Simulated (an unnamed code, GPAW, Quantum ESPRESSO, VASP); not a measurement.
## One structure in several programs: MgF2 (P1, 6 atoms in the cell)

Self-consistent single point, at a second geometry (atoms moved at random). First geometry:

```yaml
crystal:
  lattice:
    - [4.73273, 0.00000, 0.00000]
    - [0.00000, 4.73273, 0.00000]
    - [0.00000, 0.00000, 3.12442]
  atoms:
    - { symbol: Mg, position: [0.00000, 0.00000, 0.00000] }
    - { symbol: Mg, position: [0.50000, 0.50000, 0.50000] }
    - { symbol: F, position: [0.30300, 0.30300, 0.00000] }
    - { symbol: F, position: [0.80300, 0.19700, 0.50000] }
    - { symbol: F, position: [0.19700, 0.80300, 0.50000] }
    - { symbol: F, position: [0.69700, 0.69700, 0.00000] }
```

Second geometry:
```xyz
6
Lattice="4.7327 0.0000 0.0000 0.0000 4.7327 0.0000 0.0000 0.0000 3.1244" Properties=species:S:1:pos:R:3 pbc="T T T"
Mg     0.0236     0.0481    -0.0610
Mg     2.3240     2.3305     1.5492
F      1.3744     1.3707     0.0549
F      3.8195     0.9699     1.5550
F      0.9828     3.7782     1.5700
F      3.3074     3.3344     0.0185
```

Shared settings, as the unnamed code writes them: kpoints.mp_grid.grid = 4 4 6; scf.occupations.method = fermi_dirac; scf.occupations.width = 0.02 eV. Potentials and cutoffs stand in the table.

| code | model | ΔF from the first geometry (meV/atom) | pressure (GPa) | largest force (eV/Å) | gap on the mesh (eV) | cutoff |
|---|---|---|---|---|---|---|
| Quantum ESPRESSO | PBE, SSSP 1.1.2 efficiency (PBE) pseudopotentials | 22.7 | -2.82 | 1.160 | 6.466 | 40 Ry |
| VASP | PBE, VASP's PBE PAW potentials (set 64) | 22.4 | -12.75 | 1.152 | 6.476 | 400 eV |
| GPAW | PBE, GPAW PAW datasets PBE (gpaw-data 1.0.1) | 22.8 | – | 1.160 | 6.494 | 950 eV |
| unnamed code | PBE, default PAW files | 22.5 | -2.60 | 1.145 | 6.497 | default |

Size of the force on each atom (eV/Å): Sizes of forces hide their directions.

| code | Mg1 | Mg2 | F3 | F4 | F5 | F6 |
|---|---|---|---|---|---|---|
| Quantum ESPRESSO | 1.095 | 0.555 | 1.160 | 0.145 | 0.474 | 0.427 |
| VASP | 1.096 | 0.562 | 1.152 | 0.145 | 0.465 | 0.423 |
| GPAW | 1.109 | 0.563 | 1.160 | 0.144 | 0.476 | 0.427 |
| unnamed code | 1.091 | 0.560 | 1.145 | 0.142 | 0.469 | 0.425 |

A dash marks a value that a program does not give, or that is left out as unsure.

Gaps are read on the mesh.

The spread over the programs that give each value: ΔF from the first geometry within 0.4 meV/atom; pressure within 10.15 GPa; largest force within 0.015 eV/Å; gap on the mesh within 0.031 eV.

The unnamed code's pressure is given at a fixed set of plane waves, as the other plane-wave codes print theirs; with its correction for the finite basis it is -1.97 GPa (the shift of 0.63 GPa shows how far the cutoff is from converged). The pressure of GPAW is left out: its cutoff lies under the one at which its stress was checked. In the pressure, VASP (by 9.94) lies more than 1 GPa from the median of the plane-wave programs.

VASP's run is marked for a possible Pulay error in its stress at this cutoff; no cutoff test was made.

The starting cell has typed, rounded lattice constants, without a prior relaxation at this level. Its lattice was rescaled by a random factor within 2.5 % of one. For this run, on top of that: atoms moved at random.

Left out of this page: CP2K and Elk (unsound by tests on forces, stress, charge or solver warnings); FLEUR and SIESTA (not drawn, or without a comparable value).

Keys are those of the unnamed code.
